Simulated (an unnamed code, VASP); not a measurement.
# Hf15Cu (Hf(0001)-(2x2)-Cu surface alloy): VASP beside the unnamed code, part 2 of 2

Aim: how closely do two programs agree when they are given the same cell, functional and k mesh? The cell is taken from a series of runs on this material, whose earlier steps may have relaxed, scaled, displaced or heated it; both programs get it as it stands.

VASP 6.6.1 and the unnamed code.

So far: The structure; VASP: single point, r2SCAN.

## Step 3: unnamed code: single point, r2SCAN

Level of this step: the unnamed code beside VASP: Kohn-Sham DFT, plane waves, r2SCAN (unnamed code).

The unnamed code runs on its default PAW (the set named soft_2) files.

The same cell, functional, mesh and smearing now go to the unnamed code, which takes its cutoff from its data sets.

Contents of input.yaml:

```yaml
crystal:
  lattice:
    - [6.4, 0.0, 0.0]
    - [3.2, 5.5425625842, 0.0]
    - [0.0, 0.0, 24.8936]
  atoms:
    - { symbol: Hf, position: [0.3333333333, 0.3333333333, 0.3414532249] }
    - { symbol: Hf, position: [0.3333333333, 0.8333333333, 0.3414532249] }
    - { symbol: Hf, position: [0.8333333333, 0.3333333333, 0.3414532249] }
    - { symbol: Hf, position: [0.8333333333, 0.8333333333, 0.3414532249] }
    - { symbol: Hf, position: [0.0, 0.0, 0.4431339782] }
    - { symbol: Hf, position: [0.0, 0.5, 0.4431339782] }
    - { symbol: Hf, position: [0.5, 0.0, 0.4431339782] }
    - { symbol: Hf, position: [0.5, 0.5, 0.4431339782] }
    - { symbol: Hf, position: [0.3344735716, 0.3344735716, 0.5486613154] }
    - { symbol: Hf, position: [0.3344735716, 0.8310528568, 0.5486613154] }
    - { symbol: Hf, position: [0.8310528568, 0.3344735716, 0.5486613154] }
    - { symbol: Hf, position: [0.8333333333, 0.8333333333, 0.5458633563] }
    - { symbol: Hf, position: [-0.0033858099, -0.0033858099, 0.6428003142] }
    - { symbol: Hf, position: [-0.0033858099, 0.5067716198, 0.6428003142] }
    - { symbol: Hf, position: [0.5067716198, -0.0033858099, 0.6428003142] }
    - { symbol: Cu, position: [0.5, 0.5, 0.6361162386] }
kpoints:
  mp_grid: { grid: [12, 12, 1] }
hamiltonian:
  xc: r2scan
scf:
  occupations: { method: fermi_dirac, width: 0.05 }
  convergence: { dr2_threshold: 1.0e-09 }
  n_extra_bands: 31
efield:
  axis: 3
  dipole_correction: true
  ramp_position: 0.97
  ramp_width: 0.06
output:
  band_densities: [{ e_range: [-0.4, 0] }, { e_range: [0, 0.4] }]
  write_potential: true
  write_density: true
  volumetric_format: npy
```

Command:

```sh
$ dft run input.yaml --threads 4 --pin off --max-ram 12288MiB --backend cpu --events-out ev --progress --plain --runs-dir out
```

Numbers of over 12 decimals in the logs are rounded to 6 here.

The program printed:

```text
scf.n_extra_bands = 31 over 205 filled bands (N_el = 409.0): the run solves 236 bands
Engine: dft, aarch64-unknown-linux-gnu
Pseudopotentials: kind: paw
Pseudopotential: Hf, paw, valence charge 26, recommended cutoff 500 eV (meta_gga), Hf.paw
Pseudopotential: Cu, paw, valence charge 19, recommended cutoff 500 eV (meta_gga), Cu.paw
Functional definition: r2SCAN
  parameter k0 = 0.174
  parameter k1 = 0.065
  parameter a1 = 4.9479
  exchange = r2scan_x(k0 = k0, k1 = k1, a1 = a1)
  correlation = r2scan_c
Crystal: 16 atoms, lattice volume = 883.036 Å³
Basis set: ecut = 500 eV, 22381 PW (Γ), exchange–correlation on 192×192×768 points (64 copies of the dense FFT grid, shifted against one another)
Bands: 236, of which v1, the nominal top of the filled ones, is band 205 counted from 1 (204 counted from 0)
Symmetry: 6 space group operations
Space group: P3m1 (ITA 156), of the structure as read, at distance tolerance 9.6e-5 Å
k-points: 19 of 144 (time reversal used)
Non-local potential: Hf, projectors of the file, l = 0: 3, l = 1: 2, l = 2: 2, l = 3: 3
Non-local potential: Cu, projectors of the file, l = 0: 3, l = 1: 2, l = 2: 3, l = 3: 1
PAW form: soft (Blöchl's): semilocal exchange-correlation on the pseudo side does not see the compensation charge
PAW frozen core: Hf, regenerated for the run's functional (the file was generated under x = pbe(κ = 0.804, μ = 0.219515), c = pbe(β = 0.066725))
PAW frozen core: Cu, regenerated for the run's functional (the file was generated under x = pbe(κ = 0.804, μ = 0.219515), c = pbe(β = 0.066725))
PAW one-centre angular grid: Hf, 974 points (default); XC on 160 Gauss nodes
PAW one-centre angular grid: Cu, 590 points (default); XC on 160 Gauss nodes
Initial density: superposition of atomic densities (neutral atoms: chi_scale 0, normalization atom), corrected by the library's trained network
Initial wavefunctions: pseudopotential atomic-orbital guess
Functional: x = r2scan, c = r2scan; τ floored in thin density (d = 2e-4 eV/Å³)
SCF iter   1: F=—  HF=-242618.495388 eV  |F-HF|=—  |Δ(HF+E_count)|=         —  Δρ=1.23e-2  dr2=1.05e1  dr2_τ=2.94e-1  ethr=1.77e-3  p=0.024 e·Å  D=4.87e-3 V/Å  ΔV_dip=-0.12 eV  dr2_dipole=8.52e-2  V_vac-E_F(+/−)=4.44/4.56 eV  ⟨swp⟩=6.3  Hψ=14023  notcnv=0  defer=68
efield: sawtooth ramp at fractional position 0.9700 (set: `efield.ramp_position`, or a place that a band, a saddle search or an elastic batch's reference lends), width 0.0600; the density the first Hamiltonian is built on has a dipole p = 0.024 e·Å; the dipole correction subtracts the counter field D = 4.87e-3 V/Å, which shifts the + side's vacuum level by -0.12 eV against the − side's; the planar-averaged density in the ramp window peaks in size at 4.9e-5 e/Å³
preconditioner: auto → LDOS  [metal: Δε(μ)=0.014 eV  Ē_g=16.872 eV  σ=0.050 eV  W_gap=0.07  n_scr=228 (ndim 8)  ℏωp=24.1 eV  f_vac=0.550  D(μ)=19.26/eV (n_scr^D=110)  β→1.0]
SCF iter   2: F=—  HF=-242619.622458 eV  |F-HF|=—  |Δ(HF+E_count)|=    1.13e0  Δρ=4.59e-2  dr2=1.77e1  dr2_τ=1.87e-1  ethr=1.77e-3  p=0.087 e·Å  D=1.78e-2 V/Å  ΔV_dip=-0.44 eV  dr2_dipole=7.52e-1  V_vac-E_F(+/−)=3.88/4.32 eV  ⟨swp⟩=2.6  Hψ=9587  notcnv=0  defer=158
SCF iter   3: F=—  HF=-242618.421844 eV  |F-HF|=—  |Δ(HF+E_count)|=    1.20e0  Δρ=1.51e-2  dr2=1.75e0  dr2_τ=5.77e-2  ethr=1.77e-3  p=0.071 e·Å  D=1.46e-2 V/Å  ΔV_dip=-0.36 eV  dr2_dipole=1.11e-1  V_vac-E_F(+/−)=4.02/4.39 eV  ⟨swp⟩=2.0  Hψ=5895  notcnv=0  defer=165
SCF iter   4: F=—  HF=-242618.132344 eV  |F-HF|=—  |Δ(HF+E_count)|=   2.89e-1  Δρ=3.16e-3  dr2=9.99e-2  dr2_τ=3.67e-3  ethr=4.29e-4  p=0.078 e·Å  D=1.61e-2 V/Å  ΔV_dip=-0.40 eV  dr2_dipole=1.06e-2  V_vac-E_F(+/−)=4.07/4.47 eV  ⟨swp⟩=2.0  Hψ=8833  notcnv=0  defer=176
SCF iter   5: F=—  HF=-242618.134330 eV  |F-HF|=—  |Δ(HF+E_count)|=   1.99e-3  Δρ=3.43e-3  dr2=1.14e-1  dr2_τ=4.78e-4  ethr=2.44e-5  p=0.088 e·Å  D=1.80e-2 V/Å  ΔV_dip=-0.45 eV  dr2_dipole=1.53e-2  V_vac-E_F(+/−)=4.03/4.48 eV  ⟨swp⟩=2.1  Hψ=7608  notcnv=0  defer=172
SCF iter   6: F=—  HF=-242618.133022 eV  |F-HF|=—  |Δ(HF+E_count)|=   1.31e-3  Δρ=2.87e-3  dr2=7.98e-2  dr2_τ=2.02e-4  ethr=2.44e-5  p=0.100 e·Å  D=2.04e-2 V/Å  ΔV_dip=-0.51 eV  dr2_dipole=8.82e-3  V_vac-E_F(+/−)=3.99/4.50 eV  ⟨swp⟩=1.0  Hψ=4310  notcnv=0  defer=172
SCF iter   7: F=—  HF=-242618.129594 eV  |F-HF|=—  |Δ(HF+E_count)|=   3.43e-3  Δρ=1.92e-3  dr2=4.00e-2  dr2_τ=1.38e-4  ethr=1.95e-5  p=0.107 e·Å  D=2.20e-2 V/Å  ΔV_dip=-0.55 eV  dr2_dipole=4.18e-3  V_vac-E_F(+/−)=3.97/4.52 eV  ⟨swp⟩=2.0  Hψ=4399  notcnv=0  defer=172
SCF iter   8: F=—  HF=-242618.126978 eV  |F-HF|=—  |Δ(HF+E_count)|=   2.62e-3  Δρ=8.30e-4  dr2=7.51e-3  dr2_τ=2.35e-5  ethr=9.77e-6  p=0.113 e·Å  D=2.32e-2 V/Å  ΔV_dip=-0.58 eV  dr2_dipole=5.44e-4  V_vac-E_F(+/−)=3.95/4.53 eV  ⟨swp⟩=2.0  Hψ=4671  notcnv=0  defer=172
[...]
k-point 1: bands = [... 201 lower, 5.4878, 5.5858, 5.5920, 5.6560, 5.9072, 5.9460, 6.0050, 6.1453, ... 27 higher]
  k-point 2: bands = [... 201 lower, 5.4280, 5.5283, 5.5471, 5.5826, 5.7379, 5.7954, 5.9782, 6.0878, ... 27 higher]
  k-point 18: bands = [... 201 lower, 4.7708, 4.8923, 4.9247, 5.0002, 5.0646, 5.1792, 5.2301, 5.2352, ... 27 higher]
--- Band densities, each state counted as filled ---
  window                                       electrons  max residual (eV)  cut levels
  e_range: [-0.4, 0]                            8.180556             2.7e-6           0
  e_range: [0, 0.4]                             8.263889             5.1e-5           0
```

Wall time 9 min (4 threads of Arm Neoverse V1, shared host); peak memory 9.2 GiB.

## Step 4: Differences

Known differences besides the potentials themselves: VASP keeps PBE cores, the unnamed code makes them for the functional; the data sets hold 409 valence electrons in the unnamed code (on its default PAW (the set named soft_2) files) and 161 in VASP; the cutoff is 500 eV in the unnamed code and 580 eV in VASP. Total energies have different zeros and are not compared.

The two programs side by side:

```csv
quantity,unnamed code,VASP,difference
"work function, lower of the two faces (eV)",3.95,3.96,-0.01
"work function, higher of the two faces (eV)",4.54,4.55,-0.01
```

Where the cell holds vacuum, a pressure given here is an average over it and none of the material.

## Step 5: Summary of results

| Property | Result |
| --- | --- |
| difference in work function, higher of the two faces (single point, r2SCAN) | -0.014 eV |

In words: The difference in work function, higher of the two faces is -0.014 eV (single point, r2SCAN). The data sets hold unlike numbers of valence electrons (409 in the unnamed code and 161 in VASP), so part of the differences may come from the potentials. How closely two codes agree says nothing of how well the functional describes the real material.

[Lines on the potential files, build, host, timing and source positions are cut from VASP's logs without a mark.]

[Logs are printed without paths, hosts, clocks, repeated set-up lines and the standing remarks that a program may print on its own settings, such as how far it seeks lower states.]

[Hosts, paths, dates, database ids (printed as entryN), source tags and the programs' standing remarks are cut or masked in the printed files.]

[VASP runs that did not converge can be left out without a line of their own.]
